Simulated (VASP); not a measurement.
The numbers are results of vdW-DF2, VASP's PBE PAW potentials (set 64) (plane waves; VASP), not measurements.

Input for VASP

File KPOINTS:
```
kpoints
0
Gamma
 7 7 4
0 0 0
```

### POSCAR
```
TiS2
1
    1.7945509550    -3.1082538461     0.0000000000
    1.7945509550     3.1082538461     0.0000000000
    0.0000000000     0.0000000000     6.0464974515
Ti S
1 2
Direct
  0.0000000000   0.0000000000   0.0000000000
  0.3333330000   0.6666670000   0.2386474559
  0.6666670000   0.3333330000   0.7613525441
```

INCAR:
```
SYSTEM = TiS2
PREC = Accurate
ENCUT = 520
EDIFF = 1E-7
NELM = 100
ALGO = Normal
LREAL = .FALSE.
LASPH = .TRUE.
ISMEAR = 0
SIGMA = 0.05
GGA = ML
ZAB_VDW = -1.8867
LUSE_VDW = .TRUE.
AGGAC = 0.0
LMAXMIX = 4
LWAVE = .FALSE.
LCHARG = .FALSE.
ISIF = 4
IBRION = 2
NSW = 30
EDIFFG = -0.01
```

POTCAR, in this order: Ti_sv S (PBE.64 set). Program: vasp_std.

Output of the run:

**OUTCAR**
```
 ion  position               nearest neighbor table
   1  0.000  0.000  0.000-   2 2.53   3 2.53   3 2.53   2 2.53   3 2.53   2 2.53
   2  0.333  0.667  0.239-   1 2.53   1 2.53   1 2.53
   3  0.667  0.333  0.761-   1 2.53   1 2.53   1 2.53
  LATTYP: Found a hexagonal cell.
 ALAT       =     3.5891022696
 C/A-ratio  =     1.6846824073
 Subroutine PRICEL returns:
 Original cell was already a primitive cell.
 Subroutine GETGRP returns: Found 12 space group operations
The static configuration has the point symmetry D_3d.
The dynamic configuration has the point symmetry D_3d.
 Subroutine INISYM returns: Found 12 space group operations
 Subroutine IBZKPT returns following result:
 Found     28 irreducible k-points:

 Following reciprocal coordinates:
            Coordinates               Weight
  0.000000  0.000000  0.000000      1.000000
  0.142857  0.000000  0.000000      6.000000
  0.285714  0.000000  0.000000      6.000000
  0.428571 -0.000000  0.000000      6.000000
  0.142857  0.142857  0.000000      6.000000
  0.285714  0.142857  0.000000     12.000000
  0.428571  0.142857  0.000000      6.000000
...
```

### OSZICAR
```
       N       E                     dE             d eps       ncg     rms          rms(c)
DAV:   1     0.209609896956E+03    0.20961E+03   -0.11834E+04   896   0.146E+03
DAV:   2     0.388066390205E+01   -0.20573E+03   -0.20372E+03  1000   0.368E+02
DAV:   3    -0.174704772464E+02   -0.21351E+02   -0.21280E+02  1400   0.108E+02
DAV:   4    -0.180041016607E+02   -0.53362E+00   -0.53344E+00  1200   0.178E+01
DAV:   5    -0.180280585487E+02   -0.23957E-01   -0.23956E-01  1408   0.304E+00    0.132E+01
DAV:   6    -0.154494889104E+02    0.25786E+01   -0.67925E+01  1272   0.535E+01    0.174E+01
DAV:   7    -0.139506780081E+02    0.14988E+01   -0.62422E+01  1312   0.485E+01    0.697E+00
DAV:   8    -0.131669320347E+02    0.78375E+00   -0.33688E+00  1128   0.137E+01    0.327E+00
DAV:   9    -0.133079770695E+02   -0.14105E+00   -0.28277E+00  1336   0.982E+00    0.400E+00
DAV:  10    -0.131770577317E+02    0.13092E+00   -0.27961E+00  1288   0.107E+01    0.127E+00
DAV:  11    -0.131478500788E+02    0.29208E-01   -0.35108E-01  1232   0.401E+00    0.375E-01
DAV:  12    -0.131470122659E+02    0.83781E-03   -0.18214E-02  1112   0.108E+00    0.105E-01
DAV:  13    -0.131471214167E+02   -0.10915E-03   -0.27997E-03  1240   0.388E-01    0.706E-02
DAV:  14    -0.131470382052E+02    0.83212E-04   -0.10177E-03  1288   0.210E-01    0.181E-02
DAV:  15    -0.131470377748E+02    0.43040E-06   -0.29116E-05  1072   0.476E-02    0.839E-03
DAV:  16    -0.131470387048E+02   -0.92997E-06   -0.12880E-06  1144   0.108E-02    0.674E-03
DAV:  17    -0.131470386374E+02    0.67367E-07   -0.13762E-06  1176   0.802E-03    0.285E-03
DAV:  18    -0.131470386089E+02    0.28450E-07   -0.42291E-07   832   0.395E-03
   1 F= -.13147039E+02 E0= -.13147039E+02  d E =-.131470E+02
       N       E                     dE             d eps       ncg     rms          rms(c)
DAV:   1    -0.131631971588E+02   -0.16159E-01   -0.16504E+00   896   0.687E+00    0.869E-01
DAV:   2    -0.131694630909E+02   -0.62659E-02   -0.86490E-02   976   0.204E+00    0.462E-01
DAV:   3    -0.131686420316E+02    0.82106E-03   -0.12498E-02  1304   0.878E-01    0.211E-01
DAV:   4    -0.131683369632E+02    0.30507E-03   -0.20486E-03  1152   0.303E-01    0.184E-01
DAV:   5    -0.131682416510E+02    0.95312E-04   -0.12042E-03   984   0.236E-01    0.616E-02
DAV:   6    -0.131682429674E+02   -0.13164E-05   -0.10838E-04   976   0.771E-02    0.233E-02
DAV:   7    -0.131682434428E+02   -0.47542E-06   -0.94242E-06  1232   0.278E-02    0.108E-02
DAV:   8    -0.131682430098E+02    0.43303E-06   -0.85742E-06   944   0.179E-02    0.551E-03
DAV:   9    -0.131682430567E+02   -0.46897E-07   -0.95433E-07   944   0.687E-03
   2 F= -.13168243E+02 E0= -.13168243E+02  d E =-.212044E-01
       N       E                     dE             d eps       ncg     rms          rms(c)
DAV:   1    -0.131706041081E+02   -0.23611E-02   -0.20939E+00   896   0.774E+00    0.993E-01
DAV:   2    -0.131785055320E+02   -0.79014E-02   -0.11096E-01   984   0.233E+00    0.533E-01
DAV:   3    -0.131773792812E+02    0.11263E-02   -0.15842E-02  1312   0.101E+00    0.242E-01
DAV:   4    -0.131770086057E+02    0.37068E-03   -0.25425E-03  1152   0.341E-01    0.213E-01
DAV:   5    -0.131768868257E+02    0.12178E-03   -0.15116E-03   992   0.266E-01    0.681E-02
DAV:   6    -0.131768881283E+02   -0.13026E-05   -0.13409E-04   992   0.863E-02    0.260E-02
DAV:   7    -0.131768892850E+02   -0.11567E-05   -0.95566E-06  1232   0.288E-02    0.107E-02
DAV:   8    -0.131768886237E+02    0.66125E-06   -0.97142E-06   960   0.192E-02    0.408E-03
DAV:   9    -0.131768886974E+02   -0.73699E-07   -0.10426E-06   944   0.718E-03    0.537E-03
DAV:  10    -0.131768886593E+02    0.38103E-07   -0.48844E-08   480   0.183E-03
   3 F= -.13176889E+02 E0= -.13176889E+02  d E =-.298501E-01
       N       E                     dE             d eps       ncg     rms          rms(c)
DAV:   1    -0.132045653845E+02   -0.27677E-01   -0.12702E+00   896   0.124E+01    0.112E+00
DAV:   2    -0.131973566371E+02    0.72087E-02   -0.25897E-01  1008   0.376E+00    0.915E-01
DAV:   3    -0.131865379463E+02    0.10819E-01   -0.10405E-01  1208   0.243E+00    0.370E-01
DAV:   4    -0.131834119792E+02    0.31260E-02   -0.15712E-02  1104   0.779E-01    0.156E-01
DAV:   5    -0.131832826544E+02    0.12932E-03   -0.93019E-04  1032   0.241E-01    0.513E-02
DAV:   6    -0.131832763332E+02    0.63213E-05   -0.13579E-04  1216   0.870E-02    0.235E-02
DAV:   7    -0.131832745309E+02    0.18022E-05   -0.28134E-05  1056   0.439E-02    0.798E-03
DAV:   8    -0.131832750101E+02   -0.47916E-06   -0.45835E-06   960   0.174E-02    0.524E-03
DAV:   9    -0.131832751657E+02   -0.15562E-06   -0.40395E-07  1144   0.576E-03    0.126E-03
DAV:  10    -0.131832751612E+02    0.44965E-08   -0.12694E-07   504   0.260E-03
   4 F= -.13183275E+02 E0= -.13183275E+02  d E =-.638650E-02
       N       E                     dE             d eps       ncg     rms          rms(c)
DAV:   1    -0.132159536088E+02   -0.32678E-01   -0.17775E+00   896   0.147E+01    0.133E+00
DAV:   2    -0.132059983676E+02    0.99552E-02   -0.37354E-01  1032   0.452E+00    0.110E+00
DAV:   3    -0.131903106423E+02    0.15688E-01   -0.14716E-01  1208   0.290E+00    0.435E-01
DAV:   4    -0.131859299747E+02    0.43807E-02   -0.21308E-02  1080   0.913E-01    0.187E-01
DAV:   5    -0.131857548007E+02    0.17517E-03   -0.12344E-03  1024   0.281E-01    0.604E-02
DAV:   6    -0.131857435780E+02    0.11223E-04   -0.20287E-04  1224   0.106E-01    0.279E-02
DAV:   7    -0.131857400696E+02    0.35084E-05   -0.42263E-05  1048   0.543E-02    0.954E-03
DAV:   8    -0.131857406551E+02   -0.58551E-06   -0.67986E-06   992   0.214E-02    0.643E-03
DAV:   9    -0.131857408507E+02   -0.19567E-06   -0.62086E-07  1136   0.719E-03    0.154E-03
DAV:  10    -0.131857408524E+02   -0.17108E-08   -0.15723E-07   560   0.297E-03
   5 F= -.13185741E+02 E0= -.13185741E+02  d E =-.885219E-02
```

OUTCAR:
```
------------------------ aborting loop because EDIFF is reached ----------------------------------------
  FORCE on cell =-STRESS in cart. coord.  units (eV):
  Direction    XX          YY          ZZ          XY          YZ          ZX
  --------------------------------------------------------------------------------------
  Total       -0.4591616     -0.4591617     -0.4833937     -0.0000000      0.0000000      0.0000000
  in kB      -10.9061125    -10.9061147    -11.4816805     -0.0000000      0.0000000      0.0000000
  external PRESSURE =     -11.0979692 kB  Pullay stress =       0.0000000 kB
  volume of cell :       67.45
      direct lattice vectors                 reciprocal lattice vectors
     1.770436966 -3.066487085  0.000000000     0.282416155 -0.163053027 -0.000000000
     1.770436966  3.066487085 -0.000000000     0.282416155  0.163053027  0.000000000
     0.000000000 -0.000000000  6.212330313     0.000000000  0.000000000  0.160970191
  FREE ENERGIE OF THE ION-ELECTRON SYSTEM (eV)
  ---------------------------------------------------
  free  energy   TOTEN  =       -13.1857408524 eV

  energy  without entropy=      -13.1857407113  energy(sigma->0) =      -13.18574078

 reached required accuracy - stopping structural energy minimisation
```
(Selected blocks of OUTCAR.)

File CONTCAR:
```
TiS2
   1.00000000000000
     1.7704369659971406   -3.0664870849909325    0.0000000000000000
     1.7704369659971406    3.0664870849909325   -0.0000000000000000
     0.0000000000000000   -0.0000000000000000    6.2123303133316696
  Ti              S
     1     2
Direct
     0.0000000000000000    0.0000000000000000    1.0000000000000000
     0.3333330000000032    0.6666669999999968    0.2274321533133458
     0.6666669999999968    0.3333330000000032    0.7725678466866542
```

The compound is TiS2 in the 1T layered structure. This cell is one point of a volume scan, at 1.06 of the reference volume. Symmetry was kept, so distortions that lower it aren't found.
